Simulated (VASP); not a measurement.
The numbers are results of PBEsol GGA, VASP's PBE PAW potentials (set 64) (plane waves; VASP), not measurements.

VASP ran on this input.

**KPOINTS**
```
Automatic mesh
0
Gamma
9 9 9
0 0 0
```

### INCAR
```
SYSTEM = PbS
PREC = Accurate
ENCUT = 400
EDIFF = 1E-7
NELM = 100
ALGO = Normal
LREAL = .FALSE.
LASPH = .TRUE.
ISMEAR = -5
GGA = PS
LMAXMIX = 4
LWAVE = .FALSE.
LCHARG = .TRUE.
LORBIT = 11
NEDOS = 601
ISIF = 2
```

**POSCAR**
```
PbS
2.9499780
  0.0000000000   1.0000001294   1.0000001294
  1.0000001294   0.0000000000   1.0000001294
  1.0000001294   1.0000001294   0.0000000000
Pb S
1 1
Cartesian
  0.0000000000   0.0000000000   0.0000000000
  1.0000001294   1.0000001294   1.0000001294
```

POTCAR, in this order: Pb_d S (PBE.64 set). Program: vasp_std.

The resulting files:

OSZICAR:
```
       N       E                     dE             d eps       ncg     rms          rms(c)
DAV:   1     0.143355774150E+03    0.14336E+03   -0.85183E+03   988   0.122E+03
DAV:   2     0.169419914442E+01   -0.14166E+03   -0.13886E+03  1046   0.326E+02
DAV:   3    -0.961302310149E+01   -0.11307E+02   -0.11257E+02  1326   0.986E+01
DAV:   4    -0.984054454572E+01   -0.22752E+00   -0.22739E+00  1058   0.168E+01
DAV:   5    -0.985041561270E+01   -0.98711E-02   -0.98709E-02  1412   0.323E+00    0.450E+00
DAV:   6    -0.946100728661E+01    0.38941E+00   -0.11916E+00  1498   0.919E+00    0.306E+00
DAV:   7    -0.945778512898E+01    0.32222E-02   -0.11643E-01  1058   0.202E+00    0.164E+00
DAV:   8    -0.945767084127E+01    0.11429E-03   -0.11162E-02  1118   0.131E+00    0.139E-01
DAV:   9    -0.945744375729E+01    0.22708E-03   -0.20762E-03  1506   0.435E-01    0.765E-02
DAV:  10    -0.945751071890E+01   -0.66962E-04   -0.17223E-04  1040   0.893E-02    0.319E-02
DAV:  11    -0.945751006935E+01    0.64954E-06   -0.23067E-05  1258   0.580E-02    0.884E-03
DAV:  12    -0.945751025690E+01   -0.18755E-06   -0.17214E-06  1272   0.185E-02    0.312E-03
DAV:  13    -0.945751021133E+01    0.45570E-07   -0.16837E-07   730   0.433E-03
   1 F= -.94575102E+01 E0= -.94575102E+01  d E =0.000000E+00
```

File OUTCAR:
```
------------------------ aborting loop because EDIFF is reached ----------------------------------------
  FORCE on cell =-STRESS in cart. coord.  units (eV):
  Direction    XX          YY          ZZ          XY          YZ          ZX
  --------------------------------------------------------------------------------------
  Total        0.0104494      0.0104494      0.0104494     -0.0000000      0.0000000      0.0000000
  in kB        0.3260733      0.3260733      0.3260733     -0.0000000      0.0000000      0.0000000
  external PRESSURE =       0.3260733 kB  Pullay stress =       0.0000000 kB
  volume of cell :       51.34
      direct lattice vectors                 reciprocal lattice vectors
     0.000000000  2.949978382  2.949978382    -0.169492768  0.169492768  0.169492768
     2.949978382  0.000000000  2.949978382     0.169492768 -0.169492768  0.169492768
     2.949978382  2.949978382  0.000000000     0.169492768  0.169492768 -0.169492768
  FREE ENERGIE OF THE ION-ELECTRON SYSTEM (eV)
  ---------------------------------------------------
  free  energy   TOTEN  =        -9.4575102113 eV

  energy  without entropy=       -9.4575102113  energy(sigma->0) =       -9.45751021

 total charge

# of ion       s       p       d       tot
------------------------------------------
    1        1.474   0.522   9.845  11.841
    2        1.347   2.312   0.000   3.658
--------------------------------------------------
tot          2.820   2.834   9.845  15.499
```
(Selected blocks of OUTCAR.)

OUTCAR:
```
 val. band max:        5.6914160689   @ k =   0.4444   0.0000   0.0000

 cond. band min:       6.3832688623   @ k =   0.4444   0.0000   0.0000


 Fermi energy:         5.6937258414

 k-point     1 :       0.0000    0.0000    0.0000
  band No.  band energies     occupation
      1     -10.8707      2.00000
      2     -10.8707      2.00000
      3     -10.8707      2.00000
      4     -10.8580      2.00000
      5     -10.8580      2.00000
      6      -7.8507      2.00000
      7      -0.1287      2.00000
      8       3.6492      2.00000
      9       3.6492      2.00000
     10       3.6492      2.00000
     11      11.1072      0.00000
     12      11.1072      0.00000
     13      11.1072      0.00000
     14      12.5037      0.00000

 k-point     2 :       0.1111    0.0000    0.0000
  band No.  band energies     occupation
      1     -10.8702      2.00000
      2     -10.8684      2.00000
      3     -10.8684      2.00000
      4     -10.8584      2.00000
      5     -10.8584      2.00000
      6      -7.7409      2.00000
      7      -0.5184      2.00000
      8       3.6835      2.00000
      9       3.6835      2.00000
     10       3.9424      2.00000
     11      10.0208      0.00000
     12      10.4282      0.00000
     13      10.4282      0.00000
     14      12.4499      0.00000

 k-point     3 :       0.2222    0.0000    0.0000
  band No.  band energies     occupation
      1     -10.8750      2.00000
      2     -10.8750      2.00000
      3     -10.8691      2.00000
      4     -10.8470      2.00000
      5     -10.8470      2.00000
      6      -7.4291      2.00000
      7      -1.3902      2.00000
      8       3.7828      2.00000
      9       3.7828      2.00000
     10       4.5395      2.00000
     11       8.5053      0.00000
     12       9.3100      0.00000
     13       9.3100      0.00000
     14      12.5063      0.00000

 k-point     4 :       0.3333    0.0000    0.0000
  band No.  band energies     occupation
...
```

Unless said otherwise, spin-orbit coupling is left out, though it shifts the bands of the heavy elements here.

The compound is PbS in the rock salt structure. It was relaxed first. Its band edges lie at L (0.5, 0, 0), which the 9×9×9 mesh misses, so the band edges printed above, at the nearest mesh point, give too wide a gap for this functional.
